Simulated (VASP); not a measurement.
Computed with PBEsol GGA, VASP's PBE PAW potentials (set 64) (plane waves; VASP 6.6.1).

The input files of a VASP run:

INCAR:
```
! general
SYSTEM  = MnSb
PREC    = Accurate
ENCUT   = 480
LREAL   = F
LASPH   = T

! electronic loop
EDIFF   = 1E-7
NELM    = 100
ALGO    = Normal
LMAXMIX = 4

! smearing
ISMEAR  = 1
SIGMA   = 0.1

! functional
GGA     = PS

! spin
ISPIN   = 2
MAGMOM  = 2*2.8 2*-0.1

! ions
ISIF    = 2

! output
LWAVE   = F
LCHARG  = F
LORBIT  = 10
```

**KPOINTS**
```
Automatic mesh
0
Gamma
8 8 6
0 0 0
```

**POSCAR**
```
MnSb
1
    1.9890044047    -3.4450567586     0.0000000000
    1.9890044047     3.4450567586    -0.0000000000
    0.0000000000    -0.0000000000     5.4379427201
Mn Sb
2 2
Direct
  0.0000000000   0.0000000000   0.4724160390
  0.0000000000   0.0000000000   0.0000000000
  0.3333330000   0.6666670000   0.2500000000
  0.6666670000   0.3333330000   0.7500000000
```

POTCAR, in this order: Mn_pv Sb (PBE.64 set). Program: vasp_std.

The resulting files:

OSZICAR:
```
       N       E                     dE             d eps       ncg     rms          rms(c)
DAV:   1     0.308580206011E+03    0.30858E+03   -0.18298E+04  5616   0.138E+03
DAV:   2    -0.133839559189E+02   -0.32196E+03   -0.31207E+03  5105   0.391E+02
DAV:   3    -0.301750845047E+02   -0.16791E+02   -0.16229E+02  6175   0.978E+01
DAV:   4    -0.305277270037E+02   -0.35264E+00   -0.35175E+00  5441   0.140E+01
DAV:   5    -0.305349408313E+02   -0.72138E-02   -0.72120E-02  6006   0.235E+00    0.164E+01
DAV:   6    -0.317299895854E+02   -0.11950E+01   -0.36757E+01  5404   0.605E+01    0.190E+01
DAV:   7    -0.283971289049E+02    0.33329E+01   -0.15306E+01  5230   0.424E+01    0.637E+00
DAV:   8    -0.285875207570E+02   -0.19039E+00   -0.15686E+00  6002   0.122E+01    0.576E+00
DAV:   9    -0.284657477021E+02    0.12177E+00   -0.12851E+00  6306   0.125E+01    0.359E+00
DAV:  10    -0.284037243181E+02    0.62023E-01   -0.25189E-01  5770   0.528E+00    0.834E-01
DAV:  11    -0.284062515936E+02   -0.25273E-02   -0.18283E-02  5342   0.100E+00    0.584E-01
DAV:  12    -0.284058153369E+02    0.43626E-03   -0.17748E-03  5692   0.509E-01    0.323E-01
DAV:  13    -0.284058486377E+02   -0.33301E-04   -0.75846E-04  5559   0.271E-01    0.146E-01
DAV:  14    -0.284058609208E+02   -0.12283E-04   -0.99320E-05  6055   0.892E-02    0.738E-02
DAV:  15    -0.284058591223E+02    0.17985E-05   -0.15174E-05  5351   0.353E-02    0.404E-02
DAV:  16    -0.284058568448E+02    0.22774E-05   -0.86665E-06  5586   0.305E-02    0.904E-03
DAV:  17    -0.284058565600E+02    0.28485E-06   -0.87299E-07  5502   0.825E-03    0.291E-03
DAV:  18    -0.284058565139E+02    0.46074E-07   -0.42106E-08  2626   0.205E-03
   1 F= -.28405857E+02 E0= -.28406193E+02  d E =0.100892E-02  mag=     5.6165
```

OUTCAR:
```
------------------------ aborting loop because EDIFF is reached ----------------------------------------
  FORCE on cell =-STRESS in cart. coord.  units (eV):
  Direction    XX          YY          ZZ          XY          YZ          ZX
  --------------------------------------------------------------------------------------
  Total        0.5152387      0.5152387      0.6284713      0.0000000      0.0000000      0.0000000
  in kB       11.0770029     11.0770034     13.5113657      0.0000000      0.0000000      0.0000000
  external PRESSURE =      11.8884573 kB  Pullay stress =       0.0000000 kB
  volume of cell :       74.52
      direct lattice vectors                 reciprocal lattice vectors
     1.989004405 -3.445056759  0.000000000     0.251382048 -0.145135490  0.000000000
     1.989004405  3.445056759  0.000000000     0.251382048  0.145135490  0.000000000
     0.000000000  0.000000000  5.437942720     0.000000000  0.000000000  0.183893073
 POSITION                                       TOTAL-FORCE (eV/Angst)
 -----------------------------------------------------------------------------------
      0.00000      0.00000      2.56897        -0.000000      0.000000      1.194149
      0.00000      0.00000      0.00000        -0.000000      0.000000     -0.390935
      1.98900      1.14835      1.35949        -0.000000      0.000000     -0.435945
      1.98900     -1.14835      4.07846         0.000000     -0.000000     -0.367269
 -----------------------------------------------------------------------------------
    total drift:                                0.000000      0.000071      0.000577
  FREE ENERGIE OF THE ION-ELECTRON SYSTEM (eV)
  ---------------------------------------------------
  free  energy   TOTEN  =       -28.4058565139 eV

  energy  without entropy=      -28.4068654298  energy(sigma->0) =      -28.40619282

 total charge

# of ion       s       p       d       tot
------------------------------------------
    1        0.307   6.272   5.157  11.736
    2        0.305   6.271   5.152  11.728
    3        1.120   1.340   0.071   2.531
    4        1.124   1.303   0.058   2.485
--------------------------------------------------
tot          2.857  15.186  10.437  28.480

 magnetization (x)

# of ion       s       p       d       tot
------------------------------------------
    1        0.028   0.028   2.767   2.823
    2        0.028   0.028   2.776   2.832
    3       -0.005  -0.108   0.007  -0.105
    4       -0.005  -0.105   0.007  -0.103
--------------------------------------------------
tot          0.046  -0.157   5.557   5.446
```
(Selected blocks of OUTCAR.)

The compound is MnSb in the NiAs type structure. This cell was strained or had an atom moved on purpose.
